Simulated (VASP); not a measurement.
# NaB3 (Pm-3m) in VASP: a series of runs

One crystal, NaB3, is run at these levels: PBE; tasks: single point, relaxation of cell and atoms.

All numbers are computed with VASP 6.6.1; they aren't measurements. Logs are shortened: lines on timing, memory, paths and dates and some standing lists are left out, and cuts for length are marked.

## 1. The cell of the first run

The structure is cubic, space group Pm-3m (No. 221). The conventional cell has a = 3.297 Å, b = 3.297 Å, c = 3.297 Å, α = 90.00°, β = 90.00°, γ = 90.00°. Na (site symmetry m-3m) has 12 B at 2.33 Å as nearest neighbours. Around B (site symmetry 4/mmm) lie 4 Na at 2.33 Å and 8 B at 2.33 Å.

The cell was built by a generator and needn't be a form met in nature.

## 2. Single point, PBE (species swapped into the TaIr3 type (Pm-3m, No. 221))

Contents of INCAR:

```
SYSTEM = NaB3
ALGO = Normal ; EDIFF = 1E-7
ENCUT = 520 ; GGA = PE
ISIF = 2 ; ISMEAR = 0
LASPH = .True. ; LCHARG = .False.
LREAL = .False. ; LWAVE = .False.
NBANDS = 16 ; NELM = 100
PREC = Accurate ; SIGMA = 0.1
```

Contents of KPOINTS:

```
k-points
0
Gamma
  6 6 6
  0 0 0
```

Contents of POSCAR:

```
NaB3
1.0
    3.2970012966      0.0000000000      0.0000000000
    0.0000000000      3.2970012966      0.0000000000
    0.0000000000      0.0000000000      3.2970012966
Na B
1 3
Direct
    0.0000000000      0.0000000000      0.0000000000
    0.0000000000      0.5000000000      0.5000000000
    0.5000000000      0.0000000000      0.5000000000
    0.5000000000      0.5000000000      0.0000000000
```

Potentials or basis: VASP PAW PBE potentials, release 64 (Na_pv, B).

Launch:

```sh
$ cat potpaw_PBE.64/Na_pv/POTCAR potpaw_PBE.64/B/POTCAR > POTCAR
$ mpirun -np 1 vasp_std > vasp.out
```

OUTCAR:

```text
SYSTEM = NaB3
   EDIFF = 1E-7
   ENCUT = 520
   GGA = PE
   ISIF = 2
   ISMEAR = 0
   LASPH = .True.
   LREAL = .False.
   NELM = 100
   PREC = Accurate

 ion  position               nearest neighbor table
   1  0.000  0.000  0.000-   2 2.33   3 2.33   4 2.33   2 2.33   3 2.33   2 2.33   4 2.33   2 2.33
                             3 2.33   4 2.33   3 2.33   4 2.33
   2  0.000  0.500  0.500-   1 2.33   1 2.33   1 2.33   1 2.33
   3  0.500  0.000  0.500-   1 2.33   1 2.33   1 2.33   1 2.33
   4  0.500  0.500  0.000-   1 2.33   1 2.33   1 2.33   1 2.33

  LATTYP: Found a simple cubic cell.
 ALAT       =     3.2970012966

  Lattice vectors:

 A1 = (   3.2970012966,   0.0000000000,   0.0000000000)
 A2 = (   0.0000000000,   3.2970012966,   0.0000000000)
 A3 = (   0.0000000000,   0.0000000000,   3.2970012966)

Analysis of symmetry for initial positions (statically):
=====================================================================
 Subroutine PRICEL returns:
 Original cell was already a primitive cell.

 Routine SETGRP: Setting up the symmetry group for a
 simple cubic supercell.

 Subroutine GETGRP returns: Found 48 space group operations
 (whereof 48 operations were pure point group operations)
 out of a pool of 48 trial point group operations.

The static configuration has the point symmetry O_h .

Analysis of symmetry for dynamics (positions and initial velocities):
=====================================================================
 Subroutine PRICEL returns:
 Original cell was already a primitive cell.

 Routine SETGRP: Setting up the symmetry group for a
 simple cubic supercell.

 Subroutine GETGRP returns: Found 48 space group operations
 (whereof 48 operations were pure point group operations)
 out of a pool of 48 trial point group operations.

The dynamic configuration has the point symmetry O_h .

 Subroutine INISYM returns: Found 48 space group operations
 (whereof 48 operations are pure point group operations),
 and found     1 'primitive' translations

----------------------------------------------------------------------------------------

                                     Primitive cell

  volume of cell :      35.8391

  direct lattice vectors                    reciprocal lattice vectors
     3.297001297  0.000000000  0.000000000     0.303305917  0.000000000  0.000000000
     0.000000000  3.297001297  0.000000000     0.000000000  0.303305917  0.000000000
[... 87 lines left out ...]
   NSW    =      0    number of steps for IOM
   IBRION =     -1    ionic relax: 0-MD 1-quasi-New 2-CG
   NFREE  =      0    steps in history (QN), initial steepest desc. (CG)
   ISIF   =      2    stress and relaxation
   ISYM   =      2    0-nonsym 1-usesym 2-fastsym
   POTIM  = 0.5000    time-step for ionic-motion
   TEBEG  =    0.0;   TEEND  =   0.0 temperature during run
   PSTRESS=    0.0 pullay stress
   NELECT =      16.0000    total number of electrons
   NUPDOWN=      -1.0000    fix difference up-down
   EMIN   =  10.00;   EMAX   =-10.00  energy-range for DOS
   EFERMI =   0.00;   METHOD = LEGACY
   ISMEAR =     0;   SIGMA  =   0.10  broadening in eV -4-tet -1-fermi 0-gaus
   EFERMI_NEDOS =   21; number of points for ismear=-14 and -15
   IALGO  =     38    algorithm
   IMIX   =      4    mixing-type and parameters
     AMIX     =   0.40;   BMIX     =  1.00
     AMIX_MAG =   1.60;   BMIX_MAG =  1.00
  volume/ion in A,a.u.               =       8.96        60.46
  Fermi-wavevector in a.u.,A,eV,Ry     =   1.251207  2.364438 21.300166  1.565518
  Thomas-Fermi vector in A             =   2.385165
   LORBIT       =      0    0 simple, 1 ext, 2 COOP (PROOUT), +10 PAW based schemes
   GGA     = PE    functional components
   LHFCALC =     F    Hartree Fock is set to
   AEXX    =    0.0000 exact exchange contribution
   IVDW    =     0    specifies the selected vdW correction
   LEPSILON=     F    determine dielectric tensor
   LRPA    =     F    only Hartree local field effects (RPA)
 non-spin polarized calculation
 Gauss-broadening in eV      SIGMA  =   0.10
  energy-cutoff  :      520.00
  volume of cell :       35.84
 maximum number of plane-waves:       992
 NGX is ok and might be reduce to    28
   NGX = 13   NGY = 13   NGZ = 13

 number of electron      15.9999994 magnetization

 Free energy of the ion-electron system (eV)
  ---------------------------------------------------
  ext. energy  EPLUGINS =         0.00000000
  ---------------------------------------------------
  free energy    TOTEN  =       -13.99729081 eV

  energy without entropy =      -13.98070518  energy(sigma->0) =      -13.98899799

 E-fermi :   5.4721     XC(G=0): -11.4089

 val. band max:        5.4453780893   @ k =   0.5000   0.3333   0.1667
 cond. band min:       5.5238573324   @ k =   0.5000   0.5000   0.1667
 fundamental gap:      0.0784792431
 Fermi energy:         5.4720654473

 k-point     1 :       0.0000    0.0000    0.0000
  band No.  band energies     occupation
      1     -17.2831      2.00000
      2     -17.2831      2.00000
      3     -17.2831      2.00000
      4      -7.0869      2.00000
      5       2.8334      2.00000
      6       2.8334      2.00000
[... 357 lines left out ...]
      3     -17.3828      2.00000
      4      -0.5952      2.00000
      5       0.7469      2.00000
      6       0.7469      2.00000
[... 8 lines left out ...]
     15      15.1253      0.00000
     16      15.1253      0.00000

------------------------ aborting loop because EDIFF is reached ----------------------------------------

  FORCE on cell =-STRESS in cart. coord.  units (eV):
  Direction    XX          YY          ZZ          XY          YZ          ZX
  --------------------------------------------------------------------------------------
  -------------------------------------------------------------------------------------
  Total        0.0639721      0.0639721      0.0639721      0.0000000      0.0000000      0.0000000
  in kB        2.8598542      2.8598542      2.8598542      0.0000000      0.0000000      0.0000000
  external PRESSURE =       2.8598542 kB  Pullay stress =       0.0000000 kB

 VOLUME and BASIS-vectors are now :
 -----------------------------------------------------------------------------
  energy-cutoff  :      520.00
  volume of cell :       35.84
      direct lattice vectors                 reciprocal lattice vectors
     3.297001297  0.000000000  0.000000000     0.303305917  0.000000000  0.000000000
     0.000000000  3.297001297  0.000000000     0.000000000  0.303305917  0.000000000
     0.000000000  0.000000000  3.297001297     0.000000000  0.000000000  0.303305917

 POSITION                                       TOTAL-FORCE (eV/Angst)
 -----------------------------------------------------------------------------------
      0.00000      0.00000      0.00000         0.000000      0.000000      0.000000
      0.00000      1.64850      1.64850         0.000000      0.000000      0.000000
      1.64850      0.00000      1.64850         0.000000      0.000000      0.000000
      1.64850      1.64850      0.00000         0.000000      0.000000      0.000000
 -----------------------------------------------------------------------------------
    total drift:                               -0.000000     -0.000000     -0.000000

  FREE ENERGIE OF THE ION-ELECTRON SYSTEM (eV)
  ---------------------------------------------------
  free  energy   TOTEN  =       -13.9972908096 eV

  energy  without entropy=      -13.9807051750  energy(sigma->0) =      -13.98899799
```

OSZICAR:

```text
N       E                     dE             d eps       ncg     rms          rms(c)
DAV:   1     0.754838913135E+02    0.75484E+02   -0.77302E+03   640   0.109E+03
DAV:   2    -0.108380623354E+02   -0.86322E+02   -0.80587E+02   792   0.283E+02
DAV:   3    -0.140373355196E+02   -0.31993E+01   -0.31653E+01   768   0.459E+01
DAV:   4    -0.140614215355E+02   -0.24086E-01   -0.24068E-01   704   0.405E+00
DAV:   5    -0.140615984615E+02   -0.17693E-03   -0.17692E-03   744   0.360E-01    0.193E+00
DAV:   6    -0.140196359630E+02    0.41962E-01   -0.16840E-02   752   0.155E+00    0.119E+00
DAV:   7    -0.139974608041E+02    0.22175E-01   -0.35430E-02   752   0.242E+00    0.114E-01
DAV:   8    -0.139972884754E+02    0.17233E-03   -0.23472E-03   712   0.372E-01    0.198E-02
DAV:   9    -0.139972903312E+02   -0.18558E-05   -0.24215E-05   760   0.424E-02    0.124E-02
DAV:  10    -0.139972908713E+02   -0.54010E-06   -0.21510E-06   776   0.206E-02    0.101E-03
DAV:  11    -0.139972908096E+02    0.61761E-07   -0.11947E-07   408   0.586E-03
   1 F= -.13997291E+02 E0= -.13988998E+02  d E =-.165856E-01
```

Wall time 5.6 s (1 thread of AMD EPYC 9R45 (Zen 5), shared host); peak memory 0.12 GiB.

Results:

| Quantity | Value |
| --- | --- |
| Free energy | -13.9973 eV |
| Pressure | 0.3 GPa |
| Band gap on the k mesh | none (metal or under the smearing width) |

## 3. Relaxation of cell and atoms, PBE (species swapped into the TaIr3 type (Pm-3m, No. 221))

Contents of INCAR:

```
SYSTEM = NaB3
  PREC = Accurate
  ENCUT = 600
  EDIFF = 1E-6
  ISMEAR = 0
  SIGMA = 0.1
  LREAL = .FALSE.
  LASPH = .TRUE.
  NELM = 100
  ALGO = Fast
  ISIF = 3
  LWAVE = .FALSE.
  LCHARG = .FALSE.
  GGA = PE
  IBRION = 2
  NSW = 90
  EDIFFG = -0.04
```

Contents of KPOINTS:

```
Automatic mesh
0
G
  6 6 6
  0 0 0
```

Contents of POSCAR:

```
NaB3
1.0
    3.5087870300      0.0000000000      0.0000000000
    0.0000000000      3.5087870300      0.0000000000
    0.0000000000      0.0000000000      3.5087870300
Na B
1 3
Direct
    0.0000000000      0.0000000000      0.0000000000
    0.0000000000      0.5000000000      0.5000000000
    0.5000000000      0.0000000000      0.5000000000
    0.5000000000      0.5000000000      0.0000000000
```

Potentials or basis: VASP PAW PBE potentials, release 64 (Na_pv, B).

Launch:

```sh
$ cat potpaw_PBE.64/Na_pv/POTCAR potpaw_PBE.64/B/POTCAR > POTCAR
$ mpirun -np 1 vasp_std > vasp.out
```

OUTCAR:

```text
SYSTEM = NaB3
   PREC = Accurate
   ENCUT = 600
   EDIFF = 1E-6
   ISMEAR = 0
   LREAL = .FALSE.
   LASPH = .TRUE.
   NELM = 100
   ISIF = 3
   GGA = PE
   IBRION = 2
   NSW = 90
   EDIFFG = -0.04

 ion  position               nearest neighbor table
   1  0.000  0.000  0.000-   2 2.48   3 2.48   4 2.48   2 2.48   3 2.48   2 2.48   4 2.48   2 2.48
                             3 2.48   4 2.48   3 2.48   4 2.48
   2  0.000  0.500  0.500-   1 2.48   1 2.48   1 2.48   1 2.48
   3  0.500  0.000  0.500-   1 2.48   1 2.48   1 2.48   1 2.48
   4  0.500  0.500  0.000-   1 2.48   1 2.48   1 2.48   1 2.48

  LATTYP: Found a simple cubic cell.
 ALAT       =     3.5087870300

  Lattice vectors:

 A1 = (   3.5087870300,   0.0000000000,   0.0000000000)
 A2 = (   0.0000000000,   3.5087870300,   0.0000000000)
[... 186 lines left out ...]
  Total       -3.5617867     -3.5617867     -3.5617867     -0.0000000     -0.0000000      0.0000000
  in kB     -132.1014149   -132.1014149   -132.1014149     -0.0000000     -0.0000000      0.0000000
  external PRESSURE =    -132.1014149 kB  Pullay stress =       0.0000000 kB
[... 63 lines left out ...]
--------------------------------------- Ionic step        3  -------------------------------------------

 number of electron      15.9999995 magnetization

 Free energy of the ion-electron system (eV)
  ---------------------------------------------------
  ext. energy  EPLUGINS =         0.00000000
  ---------------------------------------------------
  free energy    TOTEN  =       -14.00099784 eV

  energy without entropy =      -13.98447806  energy(sigma->0) =      -13.99273795

 E-fermi :   5.3959     XC(G=0): -11.3720

 val. band max:        5.3655070731   @ k =   0.5000   0.3333   0.1667
 cond. band min:       5.4447858131   @ k =   0.5000   0.5000   0.1667
 fundamental gap:      0.0792787401
 Fermi energy:         5.3958650688

 k-point     1 :       0.0000    0.0000    0.0000
  band No.  band energies     occupation
      1     -17.3530      2.00000
      2     -17.3530      2.00000
      3     -17.3530      2.00000
      4      -7.1015      2.00000
      5       2.7763      2.00000
      6       2.7763      2.00000
      7       2.7763      2.00000
      8       4.6169      2.00000
      9       4.6169      2.00000
     10      10.2420      0.00000
     11      10.2420      0.00000
     12      10.2427      0.00000
[... 314 lines left out ...]
  FREE ENERGIE OF THE ION-ELECTRON SYSTEM (eV)
  ---------------------------------------------------
  free  energy   TOTEN  =       -14.0009978434 eV

  energy  without entropy=      -13.9844780594  energy(sigma->0) =      -13.99273795

 reached required accuracy - stopping structural energy minimisation
```

OSZICAR:

```text
N       E                     dE             d eps       ncg     rms          rms(c)
DAV:   1     0.745500310665E+02    0.74550E+02   -0.85976E+03   480   0.150E+03
DAV:   2    -0.886990978670E+01   -0.83420E+02   -0.78877E+02   500   0.315E+02
DAV:   3    -0.135055324540E+02   -0.46356E+01   -0.43600E+01   592   0.638E+01
[... 25 lines left out ...]
RMM:   4    -0.140010426722E+02    0.80361E-03   -0.18479E-03   523   0.621E-01    0.255E-02
RMM:   5    -0.140009960029E+02    0.46669E-04   -0.40904E-04   492   0.229E-01    0.106E-02
RMM:   6    -0.140009978850E+02   -0.18821E-05   -0.40648E-05   542   0.720E-02    0.542E-03
RMM:   7    -0.140009981438E+02   -0.25878E-06   -0.12549E-05   468   0.525E-02    0.217E-03
RMM:   8    -0.140009978434E+02    0.30038E-06   -0.40054E-06   377   0.290E-02
   3 F= -.14000998E+02 E0= -.13992738E+02  d E =-.360007E+00
```

Run time: 13 s. Hardware: 1 thread of AMD EPYC 9R45 (Zen 5), shared host; peak memory 0.13 GiB.

Results:

```
Free energy                            : -14.0010 eV
Relaxed volume                         : 9.04 Å³/atom
Relaxed cell                           : a = 3.307 Å, b = 3.307 Å, c = 3.307 Å, α = 90.00°, β = 90.00°, γ = 90.00°
Space group after relaxing (to 0.05 Å) : Pm-3m (No. 221)
Energy gained by relaxing              : 90.0 meV/atom
Ionic steps                            : 3
Pressure after relaxing                : -0.7 GPa
Band gap on the k mesh                 : none (metal or under the smearing width)
```

The path:
```
step  energy change (eV)  largest force (eV/Å)  pressure (GPa)  volume (Å³)
   1              0.0000                0.0000          -13.21        43.20
   2             -0.3268                0.0000           -5.13        37.87
   3             -0.3600                0.0000           -0.69        36.15
```

Final structure:
```yaml
crystal:
  lattice:
    - [3.30662, 0.00000, 0.00000]
    - [0.00000, 3.30662, 0.00000]
    - [0.00000, 0.00000, 3.30662]
  atoms:
    - { symbol: Na, position: [0.00000, 0.00000, 0.00000] }
    - { symbol: B, position: [0.00000, 0.50000, 0.50000] }
    - { symbol: B, position: [0.50000, 0.00000, 0.50000] }
    - { symbol: B, position: [0.50000, 0.50000, 0.00000] }
```

Caveat: the volume moved by over 15 % at a fixed basis, so the end points are rough.
